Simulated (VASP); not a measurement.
Consider the following.

```
CELL_PARAMETERS angstrom
      6.65599     0.00000     0.00000
      0.00000     4.70649     0.00000
      0.00000     0.00000    24.86806
ATOMIC_POSITIONS crystal
  Hg 0.00000 0.00000 0.64194
  Hg 0.50000 0.50000 0.54731
  Hg 0.00000 0.00000 0.45269
  Hg 0.50000 0.50000 0.35806
  Te 0.25000 0.00000 0.54731
  Te 0.75000 0.50000 0.64194
  Te 0.25000 0.00000 0.35806
  Te 0.75000 0.50000 0.45269
```

Level of theory: PBE GGA, VASP's PBE PAW potentials (set 64) (plane waves; VASP 6.6.1). Settings: PREC = Normal, EDIFF = 1E-5, 400 eV cut-off, 3×4×1 Γ-centred mesh, Gaussian smearing of 0.050 eV, potentials Hg Te.

Question: The ions are relaxed. Give the cell that the relaxation ends in.

Answer: 
```
CELL_PARAMETERS angstrom
      6.65599     0.00000     0.00000
      0.00000     4.70649     0.00000
      0.00000     0.00000    24.86806
ATOMIC_POSITIONS crystal
  Hg 0.96052 0.00000 0.61426
  Hg 0.49569 0.50000 0.56711
  Hg 0.99569 0.00000 0.43289
  Hg 0.46052 0.50000 0.38574
  Te 0.27332 0.00000 0.53873
  Te 0.77047 0.50000 0.65279
  Te 0.27047 0.00000 0.34721
  Te 0.77332 0.50000 0.46127
```

Question: How much energy does the relaxation gain?

Answer: The energy (σ→0) changes by -112.3 meV/atom, in 27 ionic steps.

| step | E(σ→0) (eV) | max force (eV/Å) | pressure (GPa) | volume (Å³) |
|---|---|---|---|---|
| 1 | -13.2350 | 0.965 | -0.25 | 779.03 |
| 2 | -13.3729 | 0.864 | -0.23 | 779.03 |
| 3 | -13.6537 | 0.546 | -0.13 | 779.03 |
| 4 | -13.6677 | 0.621 | 0.10 | 779.03 |
| 5 | -13.7409 | 0.499 | 0.01 | 779.03 |
| 6 | -13.8723 | 0.418 | -0.11 | 779.03 |
| 7 | -14.0244 | 0.379 | -0.40 | 779.03 |
| 8 | -14.0773 | 0.192 | -0.30 | 779.03 |
| 9 | -14.0776 | 0.172 | -0.31 | 779.03 |
| 10 | -14.0884 | 0.099 | -0.26 | 779.03 |
| 11 | -14.0920 | 0.124 | -0.21 | 779.03 |
| 12 | -14.1005 | 0.082 | -0.18 | 779.03 |
| 13 | -14.1048 | 0.124 | -0.12 | 779.03 |
| 14 | -14.1054 | 0.096 | -0.14 | 779.03 |
| 15 | -14.1093 | 0.055 | -0.08 | 779.03 |
| 16 | -14.1094 | 0.067 | -0.07 | 779.03 |
| 17 | -14.1121 | 0.052 | -0.07 | 779.03 |
| 18 | -14.1125 | 0.095 | -0.07 | 779.03 |
| 19 | -14.1147 | 0.085 | -0.09 | 779.03 |
| 20 | -14.1196 | 0.054 | -0.13 | 779.03 |
| 21 | -14.1226 | 0.110 | -0.23 | 779.03 |
| 22 | -14.1249 | 0.079 | -0.23 | 779.03 |
| 23 | -14.1264 | 0.103 | -0.25 | 779.03 |
| 24 | -14.1301 | 0.069 | -0.24 | 779.03 |
| 25 | -14.1320 | 0.081 | -0.23 | 779.03 |

The cell is a thin slab with vacuum, built from HgTe (zinc blende): (110) face.
